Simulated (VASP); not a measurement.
Method: PBE GGA with D3 dispersion (zero damping), VASP's PBE PAW potentials (set 64) (plane waves; VASP).

The input files of a VASP run:

INCAR:
```
# general
SYSTEM   =  PtTe2
PREC     =  Accurate
ENCUT    =  520   # plane-wave cut-off (eV)
LREAL    =  .FALSE.   # projection in real space or not
LASPH    =  .TRUE.

# electronic loop
EDIFF    =  1E-7   # SCF stop (eV)
NELM     =  100
ALGO     =  Normal
LMAXMIX  =  6   # l cut-off of mixed one-centre charges

# smearing
ISMEAR   =  1   # Methfessel-Paxton
SIGMA    =  0.1   # width (eV)

# functional
GGA      =  PE
IVDW     =  11   # D3, zero damping

# ions
IBRION   =  2   # conjugate gradients
NSW      =  30   # most ionic steps
ISIF     =  4   # ions and shape, fixed volume
EDIFFG   =  -0.01   # ionic stop

# output
LWAVE    =  .FALSE.
LCHARG   =  .FALSE.
```

KPOINTS:
```
Automatic
0
Gamma
9 9 6
```

POSCAR:
```
PtTe2
1
    2.0555953489    -3.5603951917     0.0000000000
    2.0555953489     3.5603951917     0.0000000000
    0.0000000000     0.0000000000     5.0815656488
Te Pt
2 1
Direct
  0.3333330000   0.6666670000   0.2686069014
  0.6666670000   0.3333330000   0.7313930986
  1.0000000000   0.0000000000   0.0000000000
```

POTCAR, in this order: Te Pt (PBE.64 set). Program: vasp_std.

The run wrote:

OSZICAR:
```
       N       E                     dE             d eps       ncg     rms          rms(c)
DAV:   1     0.109681641640E+03    0.10968E+03   -0.94750E+03  1876   0.125E+03
DAV:   2    -0.929884650416E+01   -0.11898E+03   -0.11645E+03  2400   0.217E+02
DAV:   3    -0.138242322013E+02   -0.45254E+01   -0.44614E+01  2343   0.449E+01
DAV:   4    -0.138827634867E+02   -0.58531E-01   -0.58521E-01  2386   0.557E+00
DAV:   5    -0.138836263129E+02   -0.86283E-03   -0.86282E-03  2371   0.565E-01    0.125E+01
DAV:   6    -0.136665737005E+02    0.21705E+00   -0.23703E+00  1874   0.138E+01    0.838E+00
DAV:   7    -0.135578838694E+02    0.10869E+00   -0.60228E-01  1902   0.781E+00    0.374E+00
DAV:   8    -0.135372067873E+02    0.20677E-01   -0.73893E-02  1972   0.224E+00    0.995E-01
DAV:   9    -0.135352723618E+02    0.19344E-02   -0.88177E-03  2140   0.861E-01    0.519E-01
DAV:  10    -0.135353306989E+02   -0.58337E-04   -0.13920E-03  2176   0.260E-01    0.840E-02
DAV:  11    -0.135352838769E+02    0.46822E-04   -0.32536E-04  2091   0.156E-01    0.339E-02
DAV:  12    -0.135352880001E+02   -0.41231E-05   -0.21267E-05  2126   0.359E-02    0.414E-02
DAV:  13    -0.135352877974E+02    0.20265E-06   -0.32526E-06  2035   0.124E-02    0.695E-03
DAV:  14    -0.135352869658E+02    0.83163E-06   -0.32331E-06  2168   0.164E-02    0.197E-03
DAV:  15    -0.135352870676E+02   -0.10186E-06   -0.19132E-07  1399   0.309E-03    0.491E-04
DAV:  16    -0.135352870587E+02    0.89194E-08   -0.14264E-08  1007   0.899E-04
   1 F= -.14765292E+02 E0= -.14765433E+02  d E =-.147653E+02
       N       E                     dE             d eps       ncg     rms          rms(c)
DAV:   1    -0.135474854692E+02   -0.12198E-01   -0.40764E-01  1902   0.418E+00    0.494E-01
DAV:   2    -0.135468336045E+02    0.65186E-03   -0.11827E-02  2049   0.760E-01    0.208E-01
DAV:   3    -0.135464758489E+02    0.35776E-03   -0.59063E-04  2365   0.192E-01    0.119E-01
DAV:   4    -0.135463650800E+02    0.11077E-03   -0.33924E-04  2056   0.139E-01    0.550E-02
DAV:   5    -0.135463644985E+02    0.58158E-06   -0.50315E-05  1979   0.611E-02    0.179E-02
DAV:   6    -0.135463658966E+02   -0.13982E-05   -0.46835E-06  2218   0.170E-02    0.737E-03
DAV:   7    -0.135463660403E+02   -0.14367E-06   -0.40154E-07  1992   0.522E-03    0.100E-03
DAV:   8    -0.135463660397E+02    0.62505E-09   -0.27634E-08  1021   0.131E-03
   2 F= -.14772222E+02 E0= -.14772318E+02  d E =-.692957E-02
       N       E                     dE             d eps       ncg     rms          rms(c)
DAV:   1    -0.135543495729E+02   -0.79835E-02   -0.42743E-01  1902   0.427E+00    0.522E-01
DAV:   2    -0.135536301419E+02    0.71943E-03   -0.12456E-02  2028   0.784E-01    0.213E-01
DAV:   3    -0.135532544341E+02    0.37571E-03   -0.63120E-04  2394   0.198E-01    0.122E-01
DAV:   4    -0.135531368727E+02    0.11756E-03   -0.36106E-04  2070   0.142E-01    0.575E-02
DAV:   5    -0.135531365912E+02    0.28152E-06   -0.52290E-05  1993   0.620E-02    0.184E-02
DAV:   6    -0.135531380623E+02   -0.14711E-05   -0.48594E-06  2197   0.174E-02    0.775E-03
DAV:   7    -0.135531382150E+02   -0.15270E-06   -0.43097E-07  2070   0.547E-03    0.977E-04
DAV:   8    -0.135531382176E+02   -0.25905E-08   -0.26611E-08  1028   0.124E-03
   3 F= -.14774877E+02 E0= -.14774897E+02  d E =-.958484E-02
       N       E                     dE             d eps       ncg     rms          rms(c)
DAV:   1    -0.135535391213E+02   -0.40091E-03   -0.36351E-03  1902   0.393E-01    0.484E-02
DAV:   2    -0.135535332349E+02    0.58863E-05   -0.10637E-04  2028   0.727E-02    0.195E-02
DAV:   3    -0.135535304636E+02    0.27713E-05   -0.56024E-06  2379   0.187E-02    0.111E-02
DAV:   4    -0.135535299809E+02    0.48278E-06   -0.30964E-06  2091   0.132E-02    0.541E-03
DAV:   5    -0.135535300912E+02   -0.11029E-06   -0.46131E-07  1901   0.584E-03    0.170E-03
DAV:   6    -0.135535301846E+02   -0.93446E-07   -0.39812E-08  1014   0.165E-03
   4 F= -.14774898E+02 E0= -.14774909E+02  d E =-.960537E-02
       N       E                     dE             d eps       ncg     rms          rms(c)
DAV:   1    -0.135539442644E+02   -0.41417E-03   -0.94821E-03  1874   0.702E-01    0.681E-02
DAV:   2    -0.135538224508E+02    0.12181E-03   -0.34132E-04  2133   0.146E-01    0.445E-02
DAV:   3    -0.135537985562E+02    0.23895E-04   -0.61735E-05  2189   0.687E-02    0.185E-02
DAV:   4    -0.135537912376E+02    0.73185E-05   -0.22322E-05  2182   0.356E-02    0.117E-02
DAV:   5    -0.135537912006E+02    0.37070E-07   -0.21539E-06  1986   0.106E-02    0.295E-03
DAV:   6    -0.135537912103E+02   -0.97323E-08   -0.15193E-07  1112   0.353E-03
   5 F= -.14774993E+02 E0= -.14775010E+02  d E =-.948036E-04
```

OUTCAR:
```
------------------------ aborting loop because EDIFF is reached ----------------------------------------
 Edisp (eV)   -1.22120
  FORCE on cell =-STRESS in cart. coord.  units (eV):
  Direction    XX          YY          ZZ          XY          YZ          ZX
  --------------------------------------------------------------------------------------
  Total      -0.76849    -0.76849    -0.73550     0.00000     0.00000     0.00000
  in kB     -16.55330   -16.55330   -15.84263     0.00000     0.00000     0.00000
  external pressure =      -16.32 kB  Pullay stress =        0.00 kB
  volume of cell :       74.38
      direct lattice vectors                 reciprocal lattice vectors
     2.042729233 -3.538110479  0.000000000     0.244770571 -0.141318368 -0.000000000
     2.042729233  3.538110479 -0.000000000     0.244770571  0.141318368  0.000000000
    -0.000000000 -0.000000000  5.145779577    -0.000000000  0.000000000  0.194334014
  FREE ENERGIE OF THE ION-ELECTRON SYSTEM (eV)
  ---------------------------------------------------
  free  energy   TOTEN  =       -14.7749925910 eV

  energy  without entropy=      -14.7750447621  energy(sigma->0) =      -14.77500998

 reached required accuracy - stopping structural energy minimisation
```
(Selected blocks of OUTCAR.)

**CONTCAR**
```
PtTe2
   1.00000000000000
     2.0427292331940010   -3.5381104786190423    0.0000000000000000
     2.0427292331940010    3.5381104786190423   -0.0000000000000000
    -0.0000000000000000   -0.0000000000000000    5.1457795771105967
  Te              Pt
     2     1
Direct
     0.3333330000000032    0.6666669999999968    0.2636624601351141
     0.6666669999999968    0.3333330000000032    0.7363375398648859
     0.0000000000000000    1.0000000000000000    0.0000000000000000
```

The compound is PtTe2 in the 1T layered structure. This cell is one point of a volume scan, at 1.03 of the reference volume. Symmetry was kept, so distortions that lower it aren't found.
